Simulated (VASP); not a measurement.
Calculation: PBE GGA, VASP's PBE PAW potentials (set 64) (plane waves; VASP 6.6.1).

VASP ran on this input.

KPOINTS:
```
Automatic mesh
0
Gamma
10 10 10
0 0 0
```

**POSCAR**
```
GaSb
1
    0.0000000000     3.1061202460     3.1061202460
    3.1061202460     0.0000000000     3.1061202460
    3.1061202460     3.1061202460     0.0000000000
Ga Sb
1 1
Direct
  0.0000000000   0.0000000000   0.0000000000
  0.2500000000   0.2500000000   0.2500000000
```

**INCAR**
```
! general
SYSTEM  = GaSb
PREC    = Accurate
ENCUT   = 500
LREAL   = .FALSE.
LASPH   = .TRUE.

! electronic loop
EDIFF   = 1E-6
NELM    = 100
ALGO    = Normal
LMAXMIX = 4

! smearing
ISMEAR  = 1
SIGMA   = 0.1

! functional
GGA     = PE

! ions
IBRION  = 2
NSW     = 40
ISIF    = 3
EDIFFG  = -0.02

! output
LWAVE   = .FALSE.
LCHARG  = .FALSE.
```

POTCAR, in this order: Ga_d Sb (PBE.64 set). Program: vasp_std.

Unless said otherwise, spin-orbit coupling is left out, though it shifts the bands of the heavy elements here.

**Question.** Estimate the energy per atom (σ→0), band gap (on the k-mesh).

**Answer.** 
```
Quantity                                                    Result
------------------------  ----------------------------------------
energy per atom (σ→0)                               -3.686 eV/atom
band gap (on the k-mesh)  none (metal, semimetal or under 0.01 eV)
```

**OSZICAR**
```
...
DAV:   7    -0.737007197927E+01    0.10528E-01   -0.38971E-02  1397   0.185E+00    0.336E-01
DAV:   8    -0.737099416663E+01   -0.92219E-03   -0.46932E-03  1523   0.941E-01    0.674E-02
DAV:   9    -0.737147186403E+01   -0.47770E-03   -0.70194E-04  1343   0.240E-01    0.329E-02
DAV:  10    -0.737152440048E+01   -0.52536E-04   -0.62873E-05  1487   0.533E-02    0.982E-03
DAV:  11    -0.737154116618E+01   -0.16766E-04   -0.28196E-05  1297   0.457E-02    0.362E-03
DAV:  12    -0.737154226818E+01   -0.11020E-05   -0.16211E-06  1360   0.988E-03    0.770E-04
DAV:  13    -0.737154212188E+01    0.14630E-06   -0.70922E-08   686   0.259E-03
   1 F= -.73715421E+01 E0= -.73715996E+01  d E =-.737154E+01
```

The compound is GaSb in the zinc blende structure. It was relaxed first, which changed the volume by +6 %.
